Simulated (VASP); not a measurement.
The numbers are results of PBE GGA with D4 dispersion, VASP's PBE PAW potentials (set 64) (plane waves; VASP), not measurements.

The input files of a VASP run:

File POSCAR:
```
Hf
1
    1.5928768836    -2.7589436547     0.0000000000
    1.5928768836     2.7589436547     0.0000000000
   -0.0000000000    -0.0000000000     5.0395116263
Hf
2
Direct
  0.3333330000   0.6666670000   0.2500000000
  0.6666670000   0.3333330000   0.7500000000
```

**KPOINTS**
```
k-points along high-symmetry lines
10
Line-mode
Reciprocal
  0.000000   0.000000   0.000000 ! GAMMA
  0.000000   0.500000   0.000000 ! M

  0.000000   0.500000   0.000000 ! M
 -0.333333   0.666667   0.000000 ! K

 -0.333333   0.666667   0.000000 ! K
  0.000000   0.000000   0.000000 ! GAMMA

  0.000000   0.000000   0.000000 ! GAMMA
  0.000000   0.000000   0.500000 ! A

  0.000000   0.000000   0.500000 ! A
  0.000000   0.500000   0.500000 ! L

  0.000000   0.500000   0.500000 ! L
 -0.333333   0.666667   0.500000 ! H

 -0.333333   0.666667   0.500000 ! H
  0.000000   0.000000   0.500000 ! A

  0.000000   0.500000   0.500000 ! L
  0.000000   0.500000   0.000000 ! M

 -0.333333   0.666667   0.500000 ! H
 -0.333333   0.666667   0.000000 ! K
```

INCAR:
```
SYSTEM=Hf
GGA=PE
ISMEAR=0
PREC=Accurate
LMAXMIX=6
LREAL=.FALSE.
NELM=100
ICHARG=11   ! fixed density
LASPH=.TRUE.
IVDW=13   ! D4
LORBIT=11   ! lm-projected
LCHARG=.FALSE.
EDIFF=1E-7   ! SCF stop (eV)
ALGO=Normal   ! blocked Davidson
ENCUT=520   ! plane-wave cut-off (eV)
SIGMA=0.05   ! width (eV)
LWAVE=.FALSE.
```

POTCAR, in this order: Hf_pv (PBE.64 set). Program: vasp_std. Read from the step before: CHGCAR.

The run wrote:

File OSZICAR:
```
       N       E                     dE             d eps       ncg     rms          rms(c)
DAV:   1     0.496748637792E+02    0.49675E+02   -0.11906E+04  2536   0.135E+03
DAV:   2    -0.176206247000E+02   -0.67295E+02   -0.65856E+02  3126   0.272E+02
DAV:   3    -0.198424240961E+02   -0.22218E+01   -0.21117E+01  3440   0.320E+01
DAV:   4    -0.198657999555E+02   -0.23376E-01   -0.23347E-01  2952   0.400E+00
DAV:   5    -0.198662298441E+02   -0.42989E-03   -0.42975E-03  3436   0.416E-01
DAV:   6    -0.198662392436E+02   -0.93995E-05   -0.93995E-05  3184   0.573E-02
DAV:   7    -0.198662396438E+02   -0.40022E-06   -0.40017E-06  3330   0.838E-03
DAV:   8    -0.198662396593E+02   -0.15463E-07   -0.15562E-07  2800   0.154E-03
   1 F= -.20288996E+02 E0= -.20287551E+02  d E =-.288974E-02
```

OUTCAR:
```
 val. band max:        5.0942918215   @ k =  -0.3333   0.6667   0.2222

 cond. band min:       5.1325701434   @ k =  -0.0000   0.0000   0.5000



 k-point     1 :       0.0000    0.0000    0.0000
  band No.  band energies     occupation
      1     -26.0811      2.00000
      2     -25.3097      2.00000
      3     -25.3097      2.00000
      4     -25.1842      2.00000
      5     -25.1777      2.00000
      6     -25.1777      2.00000
      7      -2.4268      2.00000
      8       1.2500      2.00000
      9       5.6663      0.00000
     10       6.1727      0.00000
     11       6.1727      0.00000
     12       6.4548      0.00000
     13       7.0059      0.00000
     14       7.0059      0.00000

 k-point     2 :       0.0000    0.0556    0.0000
  band No.  band energies     occupation
      1     -26.0728      2.00000
      2     -25.3275      2.00000
      3     -25.3157      2.00000
      4     -25.1966      2.00000
      5     -25.1880      2.00000
      6     -25.1800      2.00000
      7      -2.3318      2.00000
      8       1.3441      2.00000
      9       5.5364      0.00000
     10       5.8844      0.00000
     11       6.2619      0.00000
     12       6.6828      0.00000
     13       6.9016      0.00000
     14       7.0907      0.00000

 k-point     3 :       0.0000    0.1111    0.0000
  band No.  band energies     occupation
      1     -26.0484      2.00000
      2     -25.3788      2.00000
      3     -25.3327      2.00000
      4     -25.2502      2.00000
      5     -25.1994      2.00000
      6     -25.1871      2.00000
      7      -2.0530      2.00000
      8       1.6140      2.00000
      9       5.1849      0.03432
     10       5.4328      0.00000
     11       6.5273      0.00000
     12       6.5992      0.00000
     13       7.0272      0.00000
     14       7.2246      0.00000

 k-point     4 :       0.0000    0.1667    0.0000
  band No.  band energies     occupation
      1     -26.0093      2.00000
...
```

The density is held fixed in this step, so its total energy and stress have no physical meaning. Unless said otherwise, spin-orbit coupling is left out, though it shifts the bands of the heavy elements here.

The crystal is Hf in the hcp structure, a metal: the "val. band max" and "cond. band min" in the log are only the levels nearest below and above the Fermi level at the k-points of this path, not the edges of a gap. It was relaxed first.
